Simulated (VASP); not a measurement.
These are r2SCAN meta-GGA, VASP's PBE PAW potentials (set 64) (plane waves; VASP) values and carry that method's errors.

Gaps are without spin-orbit coupling. FeAg2Sn3S8 was run without spin polarisation, which holds its iron in a closed-shell, low-spin state; a magnetic high-spin state was not tried and could have another gap.

Order these relaxed crystals by band gap, smallest first: ZnF2, P4_2/mnm (136); FeAg2Sn3S8, R-3m (166); CsGeI3, R3m (160); TlIO3, R3m (160).

FeAg2Sn3S8, R-3m (166) (1.03 eV), CsGeI3, R3m (160) (1.23 eV), TlIO3, R3m (160) (3.05 eV), ZnF2, P4_2/mnm (136) (4.21 eV)
